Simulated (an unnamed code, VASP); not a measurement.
## Two plane-wave programs on AlBiH2

The input INCAR:

```
  ALGO = Fast
  DIPOL = 0.5 0.5 0.383
  EDIFF = 1E-7
  ENCUT = 520
  GGA = PE
  IDIPOL = 3
  ISIF = 2
  ISMEAR = 0
  IVDW = 12
  LASPH = T
  LCHARG = T
  LDIPOL = T
  LELF = T
  LREAL = F
  LVACPOTAV = T
  LVHAR = T
  LWAVE = F
  NBANDS = 30
  NELM = 100
  PREC = Accurate
  SIGMA = 0.05
```

KPOINTS

```
k-points
0
Gamma
  6 6 1
```

POSCAR

```
AlBiH2
1.0
    4.5707521022      0.0000000000      0.0000000000
   -2.2853760511      3.9583874349      0.0000000000
    0.0000000000      0.0000000000     25.8921327626
Al Bi H
2 2 4
Direct
    0.3333333333      0.6666666667      0.2742645723
    0.1111111111      1.2222222222      0.5270852434
    0.6666666667      0.3333333333      0.2428310938
    0.4444444444      0.8888888889      0.4956517649
    0.3333333333      0.6666666667      0.3358574769
    0.6666666667      0.3333333333      0.1737979656
    0.1111111111      1.2222222222      0.5886781480
    0.4444444444      0.8888888889      0.4266186367
```

Input for the unnamed code:

```yaml
crystal:
  lattice:
    - [4.5707521022, 0.0, 0.0]
    - [-2.2853760511, 3.9583874349, 0.0]
    - [0.0, 0.0, 25.8921327626]
  atoms:
    - { symbol: Al, position: [0.3333333333, 0.6666666667, 0.2742645723] }
    - { symbol: Bi, position: [0.6666666667, 0.3333333333, 0.2428310938] }
    - { symbol: H, position: [0.3333333333, 0.6666666667, 0.3358574769] }
    - { symbol: H, position: [0.6666666667, 0.3333333333, 0.1737979656] }
    - { symbol: Al, position: [0.1111111111, 1.2222222222, 0.5270852434] }
    - { symbol: Bi, position: [0.4444444444, 0.8888888889, 0.4956517649] }
    - { symbol: H, position: [0.1111111111, 1.2222222222, 0.588678148] }
    - { symbol: H, position: [0.4444444444, 0.8888888889, 0.4266186367] }
basis:
  ecutwfc: 420
kpoints:
  mp_grid: { grid: [6, 6, 1] }
hamiltonian:
  xc: pbe
  dispersion: d3bj
scf:
  occupations: { method: gaussian, width: 0.05 }
output:
  forces: true
  eigenvalues: true
efield:
  axis: 3
  dipole_correction: true
  ramp_width: 0.04
```

Alike in both runs: task single point; functional PBE; dispersion D3(BJ); k mesh 6 × 6 × 1; occupations gaussian, width 0.05 eV; no spin polarisation.

|  | VASP | unnamed code |
| --- | --- | --- |
| version | VASP 6.6.1 | unnamed code |
| potentials or method | VASP PAW PBE potentials, release 64 (Al, Bi_d, H) | scalar-relativistic, plane waves, PAW |
| plane-wave cutoff (eV) | 520 | 420 |
| valence electrons in the cell | 40 | 40 |

The unnamed code gave:

* gap on the k mesh at the Fermi level (eV): 0.32
* least direct gap on the mesh (eV): 0.32
* rms of the force components (eV/Å): 0.009

**Question.** Estimate VASP's values.

**Answer.** gap on the k mesh at the Fermi level (eV): 0.32; least direct gap on the mesh (eV): 0.32; rms of the force components (eV/Å): 0.008.

Caveats: spin-orbit coupling is left out, which as a rule narrows the gap of such compounds by several tenths of an eV.

Run times:

|  | unnamed code | VASP |
| --- | --- | --- |
| wall time | 5.6 s | not given |
| run on | 1 thread | 1 core |
| processor | AMD EPYC 9R45 (Zen 5) | AMD EPYC 9R45 (Zen 5) |
| launch command | `dft run input.yaml --threads 1 --pin off --max-ram 3072MiB --backend cpu --events-out ev --progress --plain --runs-dir out` | `mpirun -np 1 vasp_std > vasp.out` |

Each run was timed once on a host shared with other jobs, which can slow it. A time includes anything else that the run computed. The unnamed code was a development build. These times show the scale of the cost.
